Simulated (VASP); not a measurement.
```xyz
2
Lattice="0.0000 3.2383 3.2383 3.2383 0.0000 3.2383 3.2383 3.2383 0.0000" Properties=species:S:1:pos:R:3 pbc="T T T"
Sn     0.0000     0.0000     0.0000
Sn     1.6191     1.6191     1.6191
```

Level of theory: LDA (Ceperley-Alder, Perdew-Zunger), VASP's LDA PAW potentials (set 64) (plane waves; VASP). Run with 500 eV cut-off, 10×10×10 Γ-centred mesh, first-order Methfessel-Paxton smearing of 0.10 eV, potentials Sn_d.

Unless said otherwise, spin-orbit coupling is left out, though it shifts the bands of the heavy elements here.

Problem. Estimate the energy per atom (σ→0), band gap (on the k-mesh) with the smallest direct gap where there is one.

Solution. 
The band gap (on the k-mesh) is none (metal, semimetal or under 0.01 eV). The energy per atom (σ→0) is -4.470 eV/atom.

The compound is Sn in the diamond structure, grey tin, stable below 13 °C. It was relaxed first.
